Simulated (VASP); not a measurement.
## Cu2Te in VASP 6.6.1, relaxation

INCAR

```
IBRION = 2
NELM = 55
NSW = 40
GGA = PS
SIGMA = 0.05
ISMEAR = 1
LWAVE = .FALSE.
EDIFFG = -5E-3
LCHARG = .FALSE.
NBANDS = 21
LREAL = .FALSE.
ENCUT = 600
LASPH = .TRUE.
EDIFF = 1E-7
PREC = Accurate
ISIF = 3
```

KPOINTS

```
KPOINTS created by Atomic Simulation Environment
0
Gamma
6 6 6
0 0 0
```

POSCAR

```
Te Cu
 1.0000000000000000
    -0.0000000000000000    3.0879294319803661    3.0879294319803661
     3.0879294319803661    0.0000000000000000    3.0879294319803661
     3.0879294319803661    3.0879294319803661    0.0000000000000000
 Te  Cu
   1   2
Cartesian
 -0.0000000000000000  0.0000000000000000 -0.0000000000000000
  1.5439647159901830  1.5439647159901830  1.5439647159901830
  4.6318941479705495  4.6318941479705495  4.6318941479705495
```

The recommended PBE PAW datasets give the neutral cell 28 valence electrons.

Command

```
mpirun -np 1 vasp_std
```

OSZICAR

```
N       E                     dE             d eps       ncg     rms          rms(c)
DAV:   1     0.184867576907E+03    0.18487E+03   -0.13223E+04   672   0.192E+03
DAV:   2    -0.119270711660E+01   -0.18606E+03   -0.17778E+03   677   0.315E+02
DAV:   3    -0.125738792879E+02   -0.11381E+02   -0.11031E+02   846   0.104E+02
DAV:   4    -0.128870585301E+02   -0.31318E+00   -0.31248E+00   876   0.153E+01
DAV:   5    -0.129002238115E+02   -0.13165E-01   -0.13164E-01   930   0.277E+00    0.131E+01
DAV:   6    -0.129499710305E+02   -0.49747E-01   -0.21868E+01   788   0.104E+02    0.776E+00
DAV:   7    -0.116692641281E+02    0.12807E+01   -0.50843E+00   775   0.603E+01    0.234E+00
DAV:   8    -0.116764654585E+02   -0.72013E-02   -0.30943E-01  1060   0.907E+00    0.109E+00
DAV:   9    -0.116653011063E+02    0.11164E-01   -0.47956E-02   875   0.512E+00    0.312E-01
DAV:  10    -0.116655796710E+02   -0.27856E-03   -0.33836E-03   956   0.130E+00    0.232E-01
...
DAV:   1    -0.118753936365E+02   -0.17173E+00   -0.24963E+00   757   0.346E+01    0.338E+00
DAV:   2    -0.117810876394E+02    0.94306E-01   -0.15502E+00   752   0.321E+01    0.150E+00
DAV:   3    -0.117142783032E+02    0.66809E-01   -0.32740E-01   747   0.147E+01    0.604E-01
DAV:   4    -0.117093052395E+02    0.49731E-02   -0.78026E-03  1015   0.139E+00    0.248E-01
DAV:   5    -0.117085760962E+02    0.72914E-03   -0.38655E-04  1066   0.361E-01    0.869E-02
DAV:   6    -0.117084941370E+02    0.81959E-04   -0.10291E-04  1081   0.139E-01    0.132E-02
DAV:   7    -0.117084953667E+02   -0.12297E-05   -0.54686E-06   724   0.190E-02    0.146E-02
DAV:   8    -0.117084960898E+02   -0.72304E-06   -0.59409E-07   962   0.167E-02    0.798E-03
DAV:   9    -0.117084960911E+02   -0.13829E-08   -0.24346E-07   742   0.462E-03
   3 F= -.11708496E+02 E0= -.11708446E+02  d E =-.431997E-01
```

Standard output (part)

```
POSCAR found type information on POSCAR TeCu
 POSCAR found :  2 types and       3 ions
 LDA part: xc-table for (Slater+PW92), standard interpolation
 POSCAR, INCAR and KPOINTS ok, starting setup
 WAVECAR not read
 entering main loop
 curvature:   0.00 expect dE= 0.000E+00 dE for cont linesearch  0.000E+00
 search vector abs. value=  0.110E+00
 bond charge predicted
 trial-energy change:   -0.038366  1 .order   -0.035353   -0.110174    0.039468
 bond charge predicted
 curvature:  -0.37 expect dE=-0.915E-11 dE for cont linesearch -0.915E-11
 search vector abs. value=  0.125E-09
 reached required accuracy - stopping structural energy minimisation
```

From OUTCAR

```
k-points           NKPTS =     16   k-points in BZ     NKDIM =     16   number of bands    NBANDS=     21

   NELECT =      28.0000    total number of electrons

   dimension x,y,z NGX =    36 NGY =   36 NGZ =   36
   dimension x,y,z NGXF=    72 NGYF=   72 NGZF=   72

  energy-cutoff  :      600.00
  volume of cell :       55.69
      direct lattice vectors                 reciprocal lattice vectors
     0.000000000  3.031018792  3.031018792    -0.164961036  0.164961036  0.164961036
     3.031018792  0.000000000  3.031018792     0.164961036 -0.164961036  0.164961036
     3.031018792  3.031018792 -0.000000000     0.164961036  0.164961036 -0.164961036

 k-points in reciprocal lattice and weights: KPOINTS created by Atomic Simulation Env
   0.00000000  0.00000000  0.00000000       0.005
   0.16666667  0.00000000  0.00000000       0.037
   0.33333333  0.00000000  0.00000000       0.037
   0.50000000  0.00000000  0.00000000       0.019
   0.16666667  0.16666667  0.00000000       0.028
   0.33333333  0.16666667  0.00000000       0.111
   0.50000000  0.16666667  0.00000000       0.111
  -0.33333333  0.16666667  0.00000000       0.111
   ...

 E-fermi :   7.7264

 k-point     1 :       0.0000    0.0000    0.0000
  band No.  band energies     occupation
      1      -6.2464      2.00000
      2       2.4842      2.00000
      3       2.4842      2.00000
      4       2.4842      2.00000
      5       3.7400      2.00000
      6       3.7400      2.00000
      7       4.7134      2.00000
      8       4.7134      2.00000
      9       4.7134      2.00000
     10       5.0505      2.00000
     11       5.0505      2.00000
     12       7.6037      2.00284
     13       7.7787     -0.05850
     14       7.7787     -0.05850
     15       7.7787     -0.05850
     16       9.8459      0.00000
     17       9.8459      0.00000
     18       9.8459      0.00000
     19      12.0840      0.00000
     20      15.3130      0.00000
     21      15.3130      0.00000

 k-point     2 :       0.1667    0.0000    0.0000
  band No.  band energies     occupation
      1      -6.0373      2.00000
      2       2.0249      2.00000
      3       2.5285      2.00000
      4       2.5285      2.00000
      5       3.8037      2.00000
      6       3.8037      2.00000
      7       4.6148      2.00000
      8       4.6536      2.00000
      9       4.6536      2.00000
     10       4.9237      2.00000
     11       4.9237      2.00000
     12       6.0137      2.00000
     13       7.3820      2.00000
     14       7.3820      2.00000
     15       8.1909     -0.00000
     16      10.4930      0.00000
     17      10.4930      0.00000
     18      10.5648      0.00000
     19      13.4376      0.00000
     20      14.3102      0.00000
     21      14.3102      0.00000

 ...

  Total        0.0000228      0.0000228      0.0000228     -0.0000000     -0.0000000     -0.0000000
  in kB        0.0006554      0.0006554      0.0006554     -0.0000000     -0.0000000     -0.0000000
  external PRESSURE =       0.0006554 kB  Pullay stress =       0.0000000 kB

 POSITION                                       TOTAL-FORCE (eV/Angst)
 -----------------------------------------------------------------------------------
      0.00000      0.00000      0.00000         0.000000     -0.000000     -0.000000
      1.51551      1.51551      1.51551        -0.000000     -0.000000     -0.000000
      4.54653      4.54653      4.54653         0.000000      0.000000      0.000000
 -----------------------------------------------------------------------------------
    total drift:                                0.000000      0.000000      0.000000

  FREE ENERGIE OF THE ION-ELECTRON SYSTEM (eV)
  ---------------------------------------------------
  free  energy   TOTEN  =       -11.7084960911 eV

  energy  without entropy=      -11.7083456100  energy(sigma->0) =      -11.70844593
```

| ionic step | ΔE (meV/atom) | volume (Å³) | largest force (eV/Å) | pressure (GPa) | electronic steps |
| --- | --- | --- | --- | --- | --- |
| 1 | 0.0 | 58.89 | 0.000 | -4.11 | 15 |
| 2 | -12.8 | 54.70 | 0.000 | 1.59 | 12 |
| 3 | -14.4 | 55.69 | 0.000 | 0.00 | 9 |

It converged. Results: relaxed cell vector lengths 4.287, 4.287, 4.287 Å; relaxed cell volume 55.69 Å³.

On sound settings the PBEsol relaxation ends at 55.68 Å³.

The run took about 89 s on one core of a shared host (Intel Xeon Platinum 8488C) and held 0.22 GiB at most.
